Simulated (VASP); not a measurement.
KLaSe2 (I-III-VI2 or I-V-VI2 ordering on rocksalt lattice): one PBE single-point calculation in two programs

```cif
data_structure
_symmetry_space_group_name_H-M 'P 1'
_symmetry_Int_Tables_number 1
_cell_length_a 8.0255
_cell_length_b 8.0255
_cell_length_c 8.0255
_cell_angle_alpha 32.109
_cell_angle_beta 32.109
_cell_angle_gamma 32.109
_cell_volume 129.78
loop_
_atom_site_label
_atom_site_type_symbol
_atom_site_fract_x
_atom_site_fract_y
_atom_site_fract_z
_atom_site_occupancy
K1 K 0.00000 0.00000 0.00000 1
La1 La 0.50000 0.50000 0.50000 1
Se1 Se 0.23788 0.23788 0.23788 1
Se2 Se 0.76212 0.76212 0.76212 1
```

Datasets and cutoffs are each program's own. VASP's cell holds 32 valence electrons and the unnamed code's 52. The unnamed code's stress includes a Pulay correction; VASP's doesn't. The unnamed code solved a whole band path, VASP its corner points and band edges.

Cutoffs: 520 eV in VASP, 420 eV in the unnamed code. k meshes: 6×6×6 and 6×6×6.

```csv
,VASP,unnamed code
gap between bands v and c,2.29 eV,2.29 eV
least direct gap,2.62 eV,2.62 eV
pressure,0.4 GPa,0.4 GPa
largest force,0.04 eV/Å,0.03 eV/Å
```

Band v is the last that the valence electrons fill when counted band by band, and c is the next. Levels in eV from the top of v, the unnamed code:

```tsv
point	v−1	v	c	c+1
Γ	0.00	0.00	3.15	3.32
L	-0.64	-0.39	2.74	3.18
B1	-0.85	-0.51	2.94	3.08
B	-0.85	-0.51	2.94	3.08
Z	-0.12	-0.12	3.09	3.31
X	-0.90	-0.52	2.95	3.12
Q	-0.90	-0.52	2.95	3.12
F	-0.39	-0.33	2.29	3.16
```

VASP:

| point | v−1 | v | c | c+1 |
| --- | --- | --- | --- | --- |
| Γ | 0.00 | 0.00 | 3.21 | 3.32 |
| L | -0.65 | -0.39 | 2.73 | 3.23 |
| B1 | -0.86 | -0.51 | 2.96 | 3.12 |
| B | -0.86 | -0.51 | 2.96 | 3.12 |
| Z | -0.12 | -0.12 | 3.14 | 3.37 |
| X | -0.90 | -0.52 | 2.98 | 3.17 |
| Q | -0.90 | -0.52 | 2.98 | 3.17 |
| F | -0.40 | -0.34 | 2.29 | 3.21 |

Forces (eV/Å), VASP:

| atom | Fx | Fy | Fz |
| --- | --- | --- | --- |
| K | 0.000 | 0.000 | 0.000 |
| La | 0.000 | 0.000 | 0.000 |
| Se | 0.000 | 0.000 | -0.043 |
| Se | 0.000 | 0.000 | 0.043 |

unnamed code:

```csv
atom,Fx,Fy,Fz
K,0.000,0.000,0.000
La,0.000,0.000,0.000
Se,0.000,0.000,-0.035
Se,0.000,0.000,0.035
```

The PBE single point behind this (4 atoms in its input) needed 4.9 min on one MPI rank of Intel Xeon Platinum 8488C. Command: `mpirun -np 1 vasp_std`. The host was shared, so the time is rough.
